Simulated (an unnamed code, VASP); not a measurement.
**TaS2 (1T-TaS2, 1 layer): VASP beside the unnamed code**

One calculation is typed for both programs; each brings its own data sets. How far apart do they land? Of the first pair: The structure shown is the start of the unnamed-code relaxation below; VASP solves that cell, so the two are compared at the walk's first step.

Program: the unnamed code. Level of theory: plane waves, with VASP 6.6.1 beside it; PBE. Results are calculated unless marked as measured.

## (1) The starting structure

The cell holds 3 atoms: 2 S and 1 Ta. Cell: a = 3.340 Å, b = 3.340 Å, c = 19.488 Å, α = 90.0°, β = 90.0°, γ = 120.0°. Vacuum lies along c.

## (2) the unnamed code: relaxation, PBE

The unnamed code runs on its default PAW (the set named soft_2) files.

The two programs are compared at the cell with which this relaxation starts, whose forces are those of its first step.

Contents of input.yaml:

```yaml
crystal:
  lattice:
    - [3.34, 0.0, 0.0]
    - [-1.67, 2.8925248486, 0.0]
    - [0.0, 0.0, 19.4879602444]
  atoms:
    - { symbol: S, position: [0.6666666667, 0.3333333333, 0.4105098686] }
    - { symbol: Ta, position: [0.0, 0.0, 0.5] }
    - { symbol: S, position: [0.3333333333, 0.6666666667, 0.5894901314] }
kpoints:
  mp_grid: { grid: [12, 12, 1] }
hamiltonian:
  xc: pbe
scf:
  occupations: { method: fermi_dirac, width: 0.05 }
  convergence: { dr2_threshold: 1.0e-08 }
efield:
  axis: 3
  dipole_correction: true
  ramp_position: 0.97
  ramp_width: 0.04
relax:
  f_tol: 0.01
  cell: { fix: [c, alpha, beta] }
output:
  write_potential: true
  write_density: true
  volumetric_format: npy
```

On the command line:

```console
$ dft run input.yaml --threads 4 --pin off --max-ram 8192MiB --backend cpu --events-out ev --progress --plain --runs-dir out
```

Numbers of over 12 decimals in the logs are rounded to 6 here.

Log:

```text
Warning: relax.cell: scf.convergence.dr2_threshold = 1e-8 eV is looser than the 3e-10 eV advised for a relaxation that steers and ends on the stress (1e-10 eV for each atom of the cell: 3). What an SCF threshold leaves in a stress goes as its square root, and in the free energy as the threshold itself, and one threshold admits the most on a small cell: [figures from the program's tests cut] Set scf.convergence.dr2_threshold to 3e-10 eV or tighter. The threshold is an SCF's pass mark: one that does not reach it within its budget of iterations ends unconverged, or closes short of it on a stop that the run arms, and scf.convergence.dr2_threshold's page says what that costs each kind of run
Engine: dft, aarch64-unknown-linux-gnu
Pseudopotentials: kind: paw
Pseudopotential: S, paw, valence charge 6, recommended cutoff 420 eV (normal), S.paw
Pseudopotential: Ta, paw, valence charge 13, recommended cutoff 420 eV (normal), Ta.paw
Functional definition: PBE
  parameter kappa = 0.804
  parameter beta = 0.066725
  exchange = pbe_x(kappa = kappa, mu = beta*pi^2/3)
  correlation = pbe_c(beta = beta)
Crystal: 3 atoms, lattice volume = 188.274 Å³
Basis set: ecut = 420 eV, 3737 PW (Γ), exchange–correlation on 48×48×270 points (8 copies of the dense FFT grid, shifted against one another)
Bands: 17, of which v1, the nominal top of the filled ones, is band 13 counted from 1 (12 counted from 0)
Symmetry: 6 space group operations
k-points: 19 of 144 (time reversal used)
Non-local potential: S, projectors of the file, l = 0: 2, l = 1: 2, l = 2: 2
Non-local potential: Ta, projectors of the file, l = 0: 3, l = 1: 2, l = 2: 2, l = 3: 1
PAW form: soft (Blöchl's): semilocal exchange-correlation on the pseudo side does not see the compensation charge
PAW one-centre angular grid: S, 110 points (default); XC on 64 Gauss nodes
PAW one-centre angular grid: Ta, 590 points (default); XC on 64 Gauss nodes
Initial density: superposition of atomic densities (neutral atoms: chi_scale 0, normalization atom), corrected by the library's trained network
Initial wavefunctions: pseudopotential atomic-orbital guess
Functional: x = pbe(κ = 0.804, μ = 0.219515), c = pbe(β = 0.066725)
SCF iter   1: F=—  HF=-11738.960148 eV  |F-HF|=—  |Δ(HF+E_count)|=         —  Δρ=1.90e-3  dr2=1.55e-2  ethr=1.77e-3  p=0.000 e·Å  D=3.48e-4 V/Å  ΔV_dip=-0.01 eV  dr2_dipole=9.43e-7  V_vac-E_F(+/−)=5.46/5.47 eV  ⟨swp⟩=8.8  Hψ=2108  notcnv=0
efield: sawtooth ramp at fractional position 0.9700 (set: `efield.ramp_position`, or a place that a band, a saddle search or an elastic batch's reference lends), width 0.0400; the density the first Hamiltonian is built on has a dipole p = 0.000 e·Å; the dipole correction subtracts the counter field D = 3.48e-4 V/Å, which shifts the + side's vacuum level by -0.01 eV against the − side's; the planar-averaged density in the ramp window peaks in size at 3.9e-5 e/Å³
preconditioner: auto → LDOS  [metal: Δε(μ)=0.107 eV  Ē_g=7.992 eV  σ=0.050 eV  W_gap=0.45  n_scr=12 (ndim 8)  ℏωp=11.2 eV  f_vac=0.638  D(μ)=2.18/eV (n_scr^D=8)  β→1.0]
SCF iter   2: F=—  HF=-11738.963175 eV  |F-HF|=—  |Δ(HF+E_count)|=   3.03e-3  Δρ=1.16e-3  dr2=5.59e-3  ethr=6.19e-5  p=0.000 e·Å  D=2.24e-5 V/Å  ΔV_dip=-0.00 eV  dr2_dipole=9.97e-9  V_vac-E_F(+/−)=5.36/5.36 eV  ⟨swp⟩=2.6  Hψ=774  notcnv=0
SCF iter   3: F=—  HF=-11738.962667 eV  |F-HF|=—  |Δ(HF+E_count)|=   5.08e-4  Δρ=1.92e-4  dr2=6.63e-5  ethr=2.24e-5  p=0.000 e·Å  D=3.27e-5 V/Å  ΔV_dip=-0.00 eV  dr2_dipole=1.51e-8  V_vac-E_F(+/−)=5.35/5.35 eV  ⟨swp⟩=2.2  Hψ=448  notcnv=0
SCF iter   4: F=—  HF=-11738.962627 eV  |F-HF|=—  |Δ(HF+E_count)|=   3.99e-5  Δρ=3.82e-5  dr2=3.89e-6  ethr=2.65e-7  p=0.000 e·Å  D=2.31e-6 V/Å  ΔV_dip=-0.00 eV  dr2_dipole=3.56e-10  V_vac-E_F(+/−)=5.33/5.33 eV  ⟨swp⟩=2.4  Hψ=580  notcnv=0
SCF iter   5: F=—  HF=-11738.962596 eV  |F-HF|=—  |Δ(HF+E_count)|=   3.10e-5  Δρ=1.14e-5  dr2=2.48e-7  ethr=1.56e-8  p=-0.000 e·Å  D=-1.55e-6 V/Å  ΔV_dip=0.00 eV  dr2_dipole=3.11e-11  V_vac-E_F(+/−)=5.33/5.33 eV  ⟨swp⟩=2.0  Hψ=498  notcnv=0
SCF iter   6: F=—  HF=-11738.962596 eV  |F-HF|=—  |Δ(HF+E_count)|=   1.12e-7  Δρ=3.95e-6  dr2=3.71e-8  ethr=9.93e-10  p=-0.000 e·Å  D=-2.08e-6 V/Å  ΔV_dip=0.00 eV  dr2_dipole=6.96e-12  V_vac-E_F(+/−)=5.33/5.33 eV  ⟨swp⟩=2.4  Hψ=549  notcnv=0
SCF iter   7: F=-11738.962596 eV  HF=-11738.962596 eV  |F-HF|=6.64e-9  |Δ(HF+E_count)|=   1.37e-8  Δρ=1.14e-6  dr2=6.02e-9  ethr=4.00e-11  p=-0.000 e·Å  D=-2.52e-6 V/Å  ΔV_dip=0.00 eV  dr2_dipole=4.89e-13  V_vac-E_F(+/−)=5.33/5.33 eV  ⟨swp⟩=10.1  Hψ=2187  notcnv=0
SCF 1 converged in 7 iterations: F = -11738.962596 eV  dr2 = 6.02e-9
[...]
SCF iter   2: F=—  HF=-11739.499808 eV  |F-HF|=—  |Δ(HF+E_count)|=   5.05e-5  Δρ=1.27e-4  dr2=7.46e-5  ethr=1.37e-6  p=-0.000 e·Å  D=-1.44e-6 V/Å  ΔV_dip=0.00 eV  dr2_dipole=2.65e-13  V_vac-E_F(+/−)=5.04/5.04 eV  ⟨swp⟩=2.0  Hψ=444  notcnv=0
SCF iter   3: F=—  HF=-11739.499801 eV  |F-HF|=—  |Δ(HF+E_count)|=   7.42e-6  Δρ=3.02e-5  dr2=3.46e-6  ethr=2.98e-7  p=-0.000 e·Å  D=-2.59e-6 V/Å  ΔV_dip=0.00 eV  dr2_dipole=8.65e-15  V_vac-E_F(+/−)=5.04/5.04 eV  ⟨swp⟩=2.0  Hψ=456  notcnv=0
SCF iter   4: F=—  HF=-11739.499767 eV  |F-HF|=—  |Δ(HF+E_count)|=   3.36e-5  Δρ=9.32e-6  dr2=2.68e-7  ethr=1.38e-8  p=-0.000 e·Å  D=-2.60e-6 V/Å  ΔV_dip=0.00 eV  dr2_dipole=8.53e-14  V_vac-E_F(+/−)=5.04/5.04 eV  ⟨swp⟩=2.1  Hψ=478  notcnv=0
SCF iter   5: F=-11739.499767 eV  HF=-11739.499767 eV  |F-HF|=3.43e-8  |Δ(HF+E_count)|=   1.86e-7  Δρ=1.96e-6  dr2=5.76e-9  ethr=4.00e-11  p=-0.000 e·Å  D=-2.70e-6 V/Å  ΔV_dip=0.00 eV  dr2_dipole=1.50e-14  V_vac-E_F(+/−)=5.04/5.04 eV  ⟨swp⟩=8.9  Hψ=2497  notcnv=0
SCF 4 converged in 5 iterations: F = -11739.499767 eV  dr2 = 5.76e-9
relax step   4: F+E_penalty+E_count = -11739.49976734 eV  Δ(F+E_penalty+E_count) = -4.370e-4 eV  max|allowed force component| = 3.890e-3 eV/Å  Δτ_max = 0.0013 Å  P = +0.000 GPa  Ω = 192.947 Å³  energy of the carried Pulay correction = -1.966e-4 eV  fix = [c, alpha, beta]  reactions: c +0.008 GPa  (5 SCF iters, accepted)
Initial wavefunctions: pseudopotential atomic-orbital guess (no wavefunctions were taken with the density)
iter 1 solved again at ethr=2.30e-7 eV; its pass at ethr=3.10e-3 eV (dr2=5.76e-5 eV) is discarded
SCF iter   1: F=—  HF=-11739.499050 eV  |F-HF|=—  |Δ(HF+E_count)|=         —  Δρ=8.73e-5  dr2=3.67e-7  ethr=2.30e-7  p=-0.000 e·Å  D=-2.70e-6 V/Å  ΔV_dip=0.00 eV  dr2_dipole=1.59e-14  V_vac-E_F(+/−)=5.04/5.04 eV  ⟨swp⟩=4.1  Hψ=3262  notcnv=0
efield: sawtooth ramp at fractional position 0.9700 (set: `efield.ramp_position`, or a place that a band, a saddle search or an elastic batch's reference lends), width 0.0400; the density the first Hamiltonian is built on has a dipole p = -0.000 e·Å; the dipole correction subtracts the counter field D = -2.70e-6 V/Å, which shifts the + side's vacuum level by +0.00 eV against the − side's; the planar-averaged density in the ramp window peaks in size at 2.6e-6 e/Å³
preconditioner: auto → LDOS  [metal: Δε(μ)=0.066 eV  Ē_g=8.614 eV  σ=0.050 eV  W_gap=0.29  n_scr=12 (ndim 8)  ℏωp=11.0 eV  f_vac=0.661  D(μ)=1.70/eV (n_scr^D=6)  β→1.0]
SCF iter   2: F=—  HF=-11739.500009 eV  |F-HF|=—  |Δ(HF+E_count)|=   9.58e-4  Δρ=1.78e-6  dr2=1.12e-8  ethr=1.47e-9  p=-0.000 e·Å  D=-2.56e-6 V/Å  ΔV_dip=0.00 eV  dr2_dipole=7.59e-14  V_vac-E_F(+/−)=5.04/5.04 eV  ⟨swp⟩=3.7  Hψ=733  notcnv=0
SCF iter   3: F=-11739.500009 eV  HF=-11739.500009 eV  |F-HF|=1.36e-8  |Δ(HF+E_count)|=   6.26e-9  Δρ=1.11e-6  dr2=4.34e-9  ethr=4.00e-11  p=-0.000 e·Å  D=-2.74e-6 V/Å  ΔV_dip=0.00 eV  dr2_dipole=5.71e-14  V_vac-E_F(+/−)=5.04/5.04 eV  ⟨swp⟩=13.7  Hψ=2691  notcnv=0
SCF 5 converged in 3 iterations: F = -11739.500009 eV  dr2 = 4.34e-9
relax step   5: F+E_penalty+E_count = -11739.50000877 eV  Δ(F+E_penalty+E_count) = -2.414e-4 eV  max|allowed force component| = 3.807e-3 eV/Å  Δτ_max = 0.0000 Å  P = +0.003 GPa  Ω = 192.947 Å³  fix = [c, alpha, beta]  reactions: c +0.010 GPa  stress off target by 6.48e-4 GPa on what of the cell is left free  SCF on the basis re-selected at this cell (its energy is not comparable with the rows above)  (3 SCF iters)
basis re-selected at this cell: Δ(F+E_penalty+E_count) = -2.414e-4 eV, ΔP = +0.002 GPa vs the last step (what re-selecting the basis moved, of the pressure what is left beyond the Pulay correction that the steps carried, after the strain that the cell walked since its last selection, with what the two solves' SCF thresholds leave and, on support functions, any second-order correction that the steps lacked; it is no m [...]
WARN: The input density's exchange-correlation potential varies sharply where the density is thin. Do not read a vacuum level from v_tot or v_xc, or from such a field of the output density. On a cell that repeats whose density bears no net charge and no dipole along the vacuum's axis use v_es (v_loc + v_h of the components); under efield.dipole_correction with no amplitude use v_es + v_field, which holds any external [...]
SCF converged after 3 iterations
Free energy (F): -11739.500009 eV
Harris-Foulkes:  -11739.500009 eV  (|F-HF|=1.36e-8)
Internal energy: -11739.486289 eV  (E = F + TS)
E sigma→0 (E₀):  -11739.493149 eV
Entropy (-TS):   -0.013720 eV (-4.573 meV/atom)
Fermi energy:    -0.374161 eV
Dipole field:    D = -0.000002 V/Å  (p = -0.000003 e·Å, saw-weighted, corrected)
Work function:   Φ+ = 5.0402 eV   Φ− = 5.0402 eV
Levels:          The Fermi level and band energies are counted from a zero that moves with the ramp; work functions are not
--- Per-component energies (eV) ---
  E_band       = -460.949638
  E_kinetic    = 578.685509
  E_local      = -12519.186822  (includes V_loc(G=0)·N_el)
  E_nonlocal   = 70.898856
  E_hartree    = 5955.098564
  E_xc         = -412.627713
  E_vxc        = -378.801633  (∫ρ·V_xc dr)
  E_paw        = -9597.037632  (= ΣΔE_a)
  E_vpaw       = -122.739330  (= ΣTr[D̂ρ^β])
  E_aug_tail   = 0.000147  (compensation charges beyond the density's cutoff)
  E_efield     = 0.000000  (sawtooth field / dipole correction)
  E_vefield    = 0.000012  (∫n·V_field dr)
  E_ewald      = 4184.682801
  E_smearing   = -0.013720  (= −TS)
  E_closure    = -0.000000  (closes the sum)
  Σ components = -11739.500009   (vs F -11739.500009, Δ=0.00e0)
--- Forces (eV/Å), atoms counted from 1 ---
  atom   1  S      0.00000000    -0.00000000    -0.00380724
  atom   2  Ta     0.00000000     0.00000000     0.00000016
  atom   3  S      0.00000000     0.00000000     0.00380646
  max |Σ_I F_I| component: 6.15e-7 eV/Å
--- Stress (GPa, compression-positive) ---
       -0.000648       0.000000       0.000000
        0.000000      -0.000648       0.000000
        0.000000       0.000000       0.009721
  P = ⅓ Tr σ = 0.0028 GPa (0.028 kbar)
--- Band table (eV; the first three rows and the last of 19) ---
  k-point 0: bands = [... 9 lower, -3.0099, -1.2032, -1.2032, -0.3049, -0.3049, 0.0211, 3.5428, 3.5428]
  k-point 1: bands = [... 9 lower, -2.7480, -1.9829, -1.5939, -0.2570, 0.1136, 0.3108, 3.2022, 3.5096]
  k-point 2: bands = [... 9 lower, -3.2735, -2.4504, -2.1117, -0.5086, 0.7084, 0.7876, 2.8510, 3.5012]
  k-point 18: bands = [... 9 lower, -3.9972, -3.9972, -3.8295, 0.9270, 1.2160, 1.2160, 3.9138, 3.9138]
--- Relaxed structure (4 steps of the walk, 4 accepted, 1 SCFs on fresh bases) ---
  F+E_penalty+E_count = -11739.50000877 eV   max|allowed force component| = 3.807e-3 eV/Å   (the final SCF, on the basis selected at the relaxed cell)
  cell:  # Å, volume = 192.9468 Å³
    - [3.381196, 0.0, 0]
    - [-1.690598, 2.928201, 0]
    - [0, 0, 19.4879602444]
  atoms:
    - { symbol: S, position: [0.666667, 0.333333, 0.421467] }
    - { symbol: Ta, position: [0, 0.0, 0.500000] }
    - { symbol: S, position: [0.333333, 0.666667, 0.578533] }
```

Run time: 7.9 s. Hardware: 4 threads of Arm Neoverse V1, shared host; peak memory 0.46 GiB.

## (3) VASP: single point, PBE, start cell, pair 1

The same cell, functional, mesh and smearing now go to VASP, with its own data sets.

Lines of VASP's logs that name or quote its potential files are left out.

Contents of INCAR:

```
SYSTEM = TaS2
PREC = Accurate
ENCUT = 400
EDIFF = 1E-06
NELM = 120
ISMEAR = -1
SIGMA = 0.05
LREAL = .FALSE.
ALGO = Normal
GGA = PE
NBANDS = 17
LASPH = .TRUE.
LORBIT = 11
LWAVE = .FALSE.
LCHARG = .FALSE.
ISIF = 2
LDIPOL = .TRUE.
IDIPOL = 3
DIPOL = 0.5 0.5 0.5
LVHAR = .TRUE.
GGA_COMPAT = .FALSE.
NELMDL = -8
```

Contents of POSCAR:

```
TaS2
1.0
    3.3400000000      0.0000000000      0.0000000000
   -1.6700000000      2.8925250000      0.0000000000
    0.0000000000      0.0000000000     19.4879600000
S Ta
2 1
Direct
    0.6666666667      0.3333333333      0.4105098738
    0.3333333333      0.6666666667      0.5894901262
    0.0000000000      0.0000000000      0.5000000000
```

Contents of KPOINTS:

```
Automatic mesh
0
Gamma
12 12 1
0 0 0
```

PAW data sets: S and Ta_pv (PBE family, release 64).

On the command line:

```console
$ mpirun -np 1 vasp_std
```

Log:

```text
[banner, memory and clock lines left out]
running    1 mpi-ranks, on    1 nodes
 distrk:  each k-point on    1 cores,    1 groups
 distr:  one band on    1 cores,    1 groups

 POSCAR found type information on POSCAR S Ta
 POSCAR found :  2 types and       3 ions
 LDA part: xc-table for (Slater+PW92), standard interpolation
 POSCAR, INCAR and KPOINTS ok, starting setup
 FFT: planning ... GRIDC
 FFT: planning ... GRID_SOFT
 FFT: planning ... GRID
 WAVECAR not read
 entering main loop
       N       E                     dE             d eps       ncg     rms          rms(c)
DAV:   1     0.110716612236E+03    0.11072E+03   -0.95309E+03   798   0.835E+02
DAV:   2    -0.133052292688E+02   -0.12402E+03   -0.12170E+03   857   0.193E+02
DAV:   3    -0.243248367167E+02   -0.11020E+02   -0.10958E+02   878   0.571E+01
DAV:   4    -0.245260988407E+02   -0.20126E+00   -0.20079E+00   952   0.857E+00
DAV:   5    -0.245311859332E+02   -0.50871E-02   -0.50801E-02   898   0.130E+00
DAV:   6    -0.245314236658E+02   -0.23773E-03   -0.23770E-03   945   0.278E-01
DAV:   7    -0.245314347348E+02   -0.11069E-04   -0.11069E-04   953   0.578E-02
DAV:   8    -0.245314353455E+02   -0.61071E-06   -0.61067E-06   873   0.136E-02    0.152E+01
DAV:   9    -0.229067633767E+02    0.16247E+01   -0.11019E+01   746   0.177E+01    0.858E+00
DAV:  10    -0.227480787272E+02    0.15868E+00   -0.31741E+00   770   0.819E+00    0.378E+00
DAV:  11    -0.226272323571E+02    0.12085E+00   -0.73499E-01   809   0.480E+00    0.815E-01
DAV:  12    -0.226253772028E+02    0.18552E-02   -0.24990E-02   761   0.103E+00    0.416E-01
DAV:  13    -0.226234450695E+02    0.19321E-02   -0.73380E-03   906   0.555E-01    0.900E-02
DAV:  14    -0.226232481465E+02    0.19692E-03   -0.97292E-04   900   0.194E-01    0.776E-02
[...]
DAV:  19    -0.226233127022E+02   -0.51902E-04   -0.14364E-05   818   0.180E-02    0.486E-03
DAV:  20    -0.226233417813E+02   -0.29079E-04   -0.41163E-06   813   0.103E-02    0.552E-03
DAV:  21    -0.226233549638E+02   -0.13183E-04   -0.37740E-06   730   0.718E-03    0.437E-03
DAV:  22    -0.226233733869E+02   -0.18423E-04   -0.11302E-06   669   0.465E-03    0.222E-03
DAV:  23    -0.226233852181E+02   -0.11831E-04   -0.76411E-07   698   0.267E-03    0.400E-03
DAV:  24    -0.226233884368E+02   -0.32187E-05   -0.15948E-07   717   0.167E-03    0.103E-03
DAV:  25    -0.226233896233E+02   -0.11865E-05   -0.49802E-08   552   0.884E-04    0.630E-04
DAV:  26    -0.226233902795E+02   -0.65615E-06   -0.35598E-08   643   0.609E-04
   1 F= -.22623390E+02 E0= -.22614594E+02  d E =-.175928E-01
```

Hardware: 1 MPI rank of Intel Xeon Platinum 8375C at 2.90GHz (Ice Lake), shared host.

(Continued in part 2 of 2.)

[Lines on the potential files, build, host, timing and source positions are cut from VASP's logs without a mark.]

[Logs are printed without paths, hosts, clocks, repeated set-up lines and the standing remarks that a program may print on its own settings, such as how far it seeks lower states.]

[Hosts, paths, dates, database ids (printed as entryN), source tags and the programs' standing remarks are cut or masked in the printed files.]

[VASP runs that did not converge can be left out without a line of their own.]
